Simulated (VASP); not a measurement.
# Ag2PdO2 (P1) in VASP: single point with PBE

Aim: the single point of Ag2PdO2 with PBE.

All numbers are computed with VASP 6.6.1; they aren't measurements. Logs are shortened: lines on timing, memory, paths and dates and some standing lists are left out, and cuts for length are marked.

**1. The cell of the first run**

The typed cell holds 10 atoms: a = 6.027 Å, b = 4.286 Å, c = 5.605 Å, α = 67.12°, β = 73.86°, γ = 89.05°.

**2. Single point, PBE**

The input, INCAR:

```
PREC     = Accurate       # precision mode
ENCUT    = 520            # plane-wave cutoff, eV
EDIFF    = 1E-7           # SCF threshold, eV
ISMEAR   = -1             # smearing method
SIGMA    = 0.05           # smearing width, eV
LREAL    = False          # projectors in reciprocal space
LASPH    = True           # aspherical terms in the spheres
NELM     = 100            # most SCF steps
ALGO     = Normal         # electronic algorithm
ISIF     = 2              # what is computed and relaxed
LWAVE    = False          # write WAVECAR
LCHARG   = False          # write CHGCAR
GGA      = PE             # functional
NBANDS   = 55             # bands
```

The input, KPOINTS:

```
regular mesh
0
Gamma
  3 4 3
```

The input, POSCAR:

```
Ag2PdO2
1.0
    0.0482830000      6.0269110000     -0.0098870000
    4.2860150000      0.0365590000     -0.0048860000
    2.1603860000      1.5331400000     -4.9397460000
Pd O Ag
2 4 4
Direct
   -0.0016670642      0.9955140203      0.9718024774
    0.5214015340     -0.0011714321      1.0035086068
    0.1839074546      0.8621925704      0.2542365608
    0.7092146988      0.8471371417      0.2889198923
    0.3005863709      0.1913654315      0.6140447487
    0.8198048264      0.1449310289      0.6958658313
    0.1874080712      0.3613690369      0.2574226382
    0.6627265061      0.3495014099      0.3092365395
    0.3271584732      0.6481320947      0.7207730136
    0.7981021191      0.6294338583      0.7408117240
```

Potentials or basis: VASP PAW PBE potentials, release 64 (Pd, O, Ag).

Started as:

```sh
> cat potpaw_PBE.64/Pd/POTCAR potpaw_PBE.64/O/POTCAR potpaw_PBE.64/Ag/POTCAR > POTCAR
> mpirun -np 1 vasp_std > vasp.out
```

OUTCAR:

```text
PREC = Accurate
   ENCUT = 520
   EDIFF = 1E-7
   ISMEAR = -1
   LREAL = False
   LASPH = True
   NELM = 100
   ISIF = 2
   GGA = PE

 ion  position               nearest neighbor table
   1  0.998  0.996  0.972-   4 2.01   6 2.02   3 2.08   5 2.18   2 2.83   9 2.85  10 2.85  10 2.92
                             7 2.96   9 3.05   8 3.05   7 3.06   8 3.16   2 3.21
   2  0.521  0.999  0.004-   6 2.02   3 2.07   4 2.11  10 2.80  10 2.82   1 2.83   8 2.90   7 2.92
                             8 2.96   9 3.01   7 3.02   9 3.02   1 3.21   8 3.43
   3  0.184  0.862  0.254-   2 2.07   1 2.08   7 2.14   7 2.15
   4  0.709  0.847  0.289-   1 2.01   2 2.11   8 2.11   8 2.21  10 2.54   9 2.69
   5  0.301  0.191  0.614-   7 2.15   1 2.18   9 2.18   9 2.28   8 2.28
   6  0.820  0.145  0.696-   2 2.02   1 2.02  10 2.13  10 2.18   8 2.45   7 2.66
   7  0.187  0.361  0.257-   3 2.14   5 2.15   3 2.15   9 2.65   6 2.66   2 2.92   8 2.96   1 2.96
                             2 3.02   1 3.06   8 3.09   9 3.43   9 3.56  10 3.58  10 3.60
   8  0.663  0.350  0.309-   4 2.11   4 2.21   5 2.28   6 2.45  10 2.81   2 2.90   7 2.96   2 2.96
                             1 3.05   7 3.09   1 3.16   9 3.27   9 3.27  10 3.35  10 3.37   2 3.43
   9  0.327  0.648  0.721-   5 2.18   5 2.28   7 2.65   4 2.69   1 2.85  10 2.87   2 3.01   2 3.02
                             1 3.05  10 3.16   8 3.27   8 3.27   7 3.43   7 3.56
  10  0.798  0.629  0.741-   6 2.13   6 2.18   4 2.54   2 2.80   8 2.81   2 2.82   1 2.85   9 2.87
                             1 2.92   9 3.16   8 3.35   8 3.37   7 3.58   7 3.60

  LATTYP: Found a triclinic cell.
 ALAT       =     4.2861737032
 B/A-ratio  =     1.7389223248
 C/A-ratio  =     1.3013271657
 COS(alpha) =     0.0015811613
 COS(beta)  =     0.3777819386
 COS(gamma) =     0.5884452821

  Lattice vectors:

 A1 = (   4.2860150000,   0.0365590000,  -0.0048860000)
 A2 = (   4.3342980000,   6.0634700000,  -0.0147730000)
 A3 = (   2.1256290000,  -1.4965810000,   4.9348600000)

Analysis of symmetry for initial positions (statically):
=====================================================================
 Subroutine PRICEL returns:
 Original cell was already a primitive cell.

 Routine SETGRP: Setting up the symmetry group for a
 triclinic supercell.

 Subroutine GETGRP returns: Found  1 space group operations
 (whereof  1 operations were pure point group operations)
 out of a pool of  2 trial point group operations.

The static configuration has the point symmetry C_1 .

Analysis of symmetry for dynamics (positions and initial velocities):
=====================================================================
 Subroutine PRICEL returns:
 Original cell was already a primitive cell.

 Routine SETGRP: Setting up the symmetry group for a
 triclinic supercell.

[... 128 lines left out ...]
   EFERMI =   0.00;   METHOD = LEGACY
   ISMEAR =    -1;   SIGMA  =   0.05  broadening in eV -4-tet -1-fermi 0-gaus
   EFERMI_NEDOS =   21; number of points for ismear=-14 and -15
   IALGO  =     38    algorithm
   IMIX   =      4    mixing-type and parameters
     AMIX     =   0.40;   BMIX     =  1.00
     AMIX_MAG =   1.60;   BMIX_MAG =  1.00
  volume/ion in A,a.u.               =      12.75        86.02
  Fermi-wavevector in a.u.,A,eV,Ry     =   1.446902  2.734249 28.484160  2.093527
  Thomas-Fermi vector in A             =   2.564918
   LORBIT       =      0    0 simple, 1 ext, 2 COOP (PROOUT), +10 PAW based schemes
   GGA     = PE    functional components
   LHFCALC =     F    Hartree Fock is set to
   AEXX    =    0.0000 exact exchange contribution
   IVDW    =     0    specifies the selected vdW correction
   LEPSILON=     F    determine dielectric tensor
   LRPA    =     F    only Hartree local field effects (RPA)
 non-spin polarized calculation
  energy-cutoff  :      520.00
  volume of cell :      127.46
 maximum number of plane-waves:      3442
 NGX is ok and might be reduce to    48
   NGX = 23   NGY = 15   NGZ = 21

 number of electron      87.9999991 magnetization

 Free energy of the ion-electron system (eV)
  ---------------------------------------------------
  ext. energy  EPLUGINS =         0.00000000
  ---------------------------------------------------
  free energy    TOTEN  =       -41.40956328 eV

  energy without entropy =      -41.38669944  energy(sigma->0) =      -41.39813136

 E-fermi :   7.5810     XC(G=0): -12.2348

 val. band max:        7.5774485948   @ k =   0.3333  -0.0000  -0.0000
 cond. band min:       7.6054830390   @ k =   0.3333   0.5000   0.3333
 fundamental gap:      0.0280344442
 Fermi energy:         7.5810433848

 k-point     1 :       0.0000    0.0000    0.0000
  band No.  band energies     occupation
      1     -11.8530      2.00000
      2     -11.3498      2.00000
      3     -11.0924      2.00000
      4     -10.5503      2.00000
      5       0.5976      2.00000
      6       0.8143      2.00000
[... 1091 lines left out ...]
     54      16.1765      0.00000
     55      16.5945      0.00000

------------------------ aborting loop because EDIFF is reached ----------------------------------------

  FORCE on cell =-STRESS in cart. coord.  units (eV):
  Direction    XX          YY          ZZ          XY          YZ          ZX
  --------------------------------------------------------------------------------------
  -------------------------------------------------------------------------------------
  Total       16.0727604      9.8147578     10.1729858     -0.4365935      0.6073143      0.1848369
  in kB      202.0280415    123.3675023    127.8702815     -5.4878016      7.6336930      2.3233244
  external PRESSURE =     151.0886085 kB  Pullay stress =       0.0000000 kB

 VOLUME and BASIS-vectors are now :
 -----------------------------------------------------------------------------
  energy-cutoff  :      520.00
  volume of cell :      127.46
      direct lattice vectors                 reciprocal lattice vectors
     0.048283000  6.026911000 -0.009887000    -0.001358035  0.166016910  0.050932434
     4.286015000  0.036559000 -0.004886000     0.233447281 -0.001703580  0.101568868
     2.160386000  1.533140000 -4.939746000    -0.000228189 -0.000330601 -0.202641965

 POSITION                                       TOTAL-FORCE (eV/Angst)
 -----------------------------------------------------------------------------------
      6.41446      7.54317     -4.81519         0.581125      2.279750      0.252498
      4.31375      3.18434     -0.02737        -0.021425     -2.506971      0.587358
      4.25350      1.52970     -1.26190         0.095045     -0.003589      0.058274
      4.28926      4.74830     -1.43834         0.557300     -0.140297     -0.436954
      2.16128      2.76002     -3.03713         0.295635      0.126821     -1.996110
      2.16410      6.01305     -3.44621         0.388506      0.268918      0.115437
      2.11401      1.53737     -1.27522        -0.038446     -0.725675      0.138413
      2.19804      4.48107     -1.53581        -0.694610      0.501035      0.471620
      4.35085      3.10050     -3.56684        -0.624164     -0.104262      0.326931
      4.33674      5.96887     -3.67039        -0.538967      0.304270      0.482532
 -----------------------------------------------------------------------------------
    total drift:                                0.000765     -0.000434     -0.000110

  FREE ENERGIE OF THE ION-ELECTRON SYSTEM (eV)
  ---------------------------------------------------
  free  energy   TOTEN  =       -41.4095632830 eV

  energy  without entropy=      -41.3866994434  energy(sigma->0) =      -41.39813136
```

stdout:

```text
POSCAR found type information on POSCAR PdO Ag
 POSCAR found :  3 types and      10 ions
 scaLAPACK will be used
 LDA part: xc-table for (Slater+PW92), standard interpolation
 POSCAR, INCAR and KPOINTS ok, starting setup
 FFT: planning ... GRIDC
 FFT: planning ... GRID_SOFT
 FFT: planning ... GRID
 WAVECAR not read
 entering main loop
```

Run time: 1.8 min. Hardware: 1 thread of AMD EPYC 9R45 (Zen 5), shared host; peak memory 0.27 GiB.

Results:

- Free energy: -41.4096 eV
- Pressure: 15.1 GPa
- Largest force: 2.575 eV/Å
- Band gap on the k mesh: zero (bands 44 and 45 overlap by 0.42 eV)

Forces in eV/Å, atoms in the order of the input:
```
Pd   0.581  2.280  0.252
Pd  -0.021 -2.507  0.587
O    0.095 -0.004  0.058
O    0.557 -0.140 -0.437
O    0.296  0.127 -1.996
O    0.389  0.269  0.115
Ag  -0.038 -0.726  0.138
Ag  -0.695  0.501  0.472
Ag  -0.624 -0.104  0.327
Ag  -0.539  0.304  0.483
```

Stress tensor (GPa, compression positive):
```
20.20 -0.55  0.23
-0.55 12.34  0.76
 0.23  0.76 12.79
```

Levels at points of the mesh, in eV from the Fermi level:
| k point | band 41 | band 42 | band 43 | band 44 | band 45 | band 46 | band 47 | band 48 |
| --- | --- | --- | --- | --- | --- | --- | --- | --- |
| (0.00, 0.00, 0.00) | -1.38 | -1.01 | -0.79 | -0.71 | -0.04 | 0.78 | 1.27 | 2.91 |
| (0.00, 0.50, 0.00) | -0.78 | -0.60 | -0.22 | 0.18 | 0.72 | 1.28 | 1.81 | 2.54 |

Caveat: the k points lie up to 0.42 Å⁻¹ apart; forces of over 1 eV/Å act on the atoms, so gaps and moduli don't describe the material at rest.
